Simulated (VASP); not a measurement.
A convergence study with VASP on KI (rock salt): a few settings are varied, all else stays as given below, so the limit is that of these other settings. The cell's lengths are 1 % over those of the tabulated start and one atom is moved, so it is off equilibrium.

```xyz
2
Lattice="0.0000 3.5703 3.5703 3.5703 0.0000 3.5703 3.5703 3.5703 0.0000" Properties=species:S:1:pos:R:3 pbc="T T T"
K      0.0000     0.0000     0.0000
I      3.6310     3.5703     3.5703
```

All values below come from PBE GGA, VASP's PBE PAW potentials (set 64) (plane waves; VASP). The last row used: LREAL = Auto, 600 eV cut-off, 5×5×5 Γ-centred mesh, Gaussian smearing of 0.050 eV, potentials K_sv I.

Unless said otherwise, spin-orbit coupling is left out, though it shifts the bands of the heavy elements here. Gaps are read on the run's mesh, which can miss a band edge.

```csv
setting,E (eV/atom),pressure (GPa),gap on the mesh (eV),plane waves
"ENCUT = 300, LREAL = .FALSE., PREC = Normal",-2.7808,0.12,3.893,1082
"ENCUT = 400, LREAL = .FALSE., PREC = Normal",-2.7810,0.23,3.892,1664
"ENCUT = 500, LREAL = .FALSE., PREC = Normal",-2.7810,0.23,3.891,2334
"ENCUT = 600, LREAL = .FALSE., PREC = Normal",-2.7811,0.24,3.892,3071
"ENCUT = 500, LREAL = .FALSE., PREC = Accurate",-2.7810,0.23,3.891,2334
"ENCUT = 600, LREAL = .FALSE., PREC = Accurate",-2.7811,0.24,3.892,3071
"ENCUT = 300, LREAL = Auto, PREC = Normal",-2.7807,0.07,3.893,1082
"ENCUT = 400, LREAL = Auto, PREC = Normal",-2.7809,0.23,3.892,1664
"ENCUT = 500, LREAL = Auto, PREC = Normal",-2.7819,0.20,3.891,2334
"ENCUT = 600, LREAL = Auto, PREC = Normal",-2.7813,0.26,3.891,3071
"ENCUT = 300, LREAL = Auto, PREC = Accurate",-2.7807,0.13,3.893,1082
"ENCUT = 400, LREAL = Auto, PREC = Accurate",-2.7812,0.23,3.892,1664
"ENCUT = 500, LREAL = Auto, PREC = Accurate",-2.7816,0.22,3.891,2334
"ENCUT = 600, LREAL = Auto, PREC = Accurate",-2.7814,0.23,3.891,3071
```

With LREAL = .FALSE. the energy and pressure settle from 400 eV on. With LREAL = Auto they still scatter slightly with the cut-off and PREC, as the projection in real space is approximate.

Left out are rungs that failed or repeat a setting and relaxations that didn't move; long series are thinned to 24 rows.

The compound is KI in the rock salt structure. The cell was not relaxed at this level, it is distorted from the ideal structure.
